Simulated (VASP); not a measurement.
A convergence study with VASP on MoSi2 (MoSi2 type): one setting is varied, all else stays as given below, so the limit is that of these other settings. The cell's lengths are 1 % over those of the tabulated start and one atom is moved, so it is off equilibrium.

```xyz
3
Lattice="-1.6211 1.6211 3.9642 1.6211 -1.6211 3.9642 1.6211 1.6211 -3.9642" Properties=species:S:1:pos:R:3 pbc="T T T"
Si     0.0000     0.0000     5.2725
Si     0.0000     0.0000     2.6560
Mo     0.0606     0.0000     0.0000
```

Computed with PBE GGA, VASP's PBE PAW potentials (set 64) (plane waves; VASP). The tightest run used: 700 eV cut-off, 15×15×15 Γ-centred mesh, first-order Methfessel-Paxton smearing of 0.10 eV, potentials Si Mo_sv.

The reference is ENCUT = 700, which took about 20 core-minutes. The timings are rough (shared machines, no repeats); factors under 2 mean little.

Task: Of the settings ENCUT = 150; ENCUT = 200; ENCUT = 250; ENCUT = 300; ENCUT = 350; ENCUT = 400; ENCUT = 450; ENCUT = 500; ENCUT = 550; ENCUT = 600; ENCUT = 650; ENCUT = 700, which is the lowest that keeps the difference from the reference in E (eV/atom) within 0.002 from there on, and what does it cost?

Result: ENCUT = 400; its cost over the reference is about 1/4.
| setting | difference in E (eV/atom) | cost over the reference |
|---|---|---|
| ENCUT = 150 | 1.1139 | about 1/10 |
| ENCUT = 200 | 0.1089 | about 1/7 |
| ENCUT = 250 | 0.0150 | about 1/6 |
| ENCUT = 300 | 0.0054 | about 1/4 |
| ENCUT = 350 | 0.0025 | about 1/4 |
| ENCUT = 400 | 0.0010 | about 1/4 |
| ENCUT = 450 | 0.0003 | about 1/3 |
| ENCUT = 500 | 0.0001 | within a factor of 2 |
| ENCUT = 550 | 0.0002 | within a factor of 2 |
| ENCUT = 600 | 0.0001 | within a factor of 2 |
| ENCUT = 650 | 0.0001 | within a factor of 2 |
| ENCUT = 700 | 0.0000 | reference |

Left out are rungs that failed or repeat a setting and relaxations that didn't move; long series are thinned to 24 rows.

The compound is MoSi2 in the MoSi2 type structure. The cell was not relaxed at this level, it is distorted from the ideal structure.
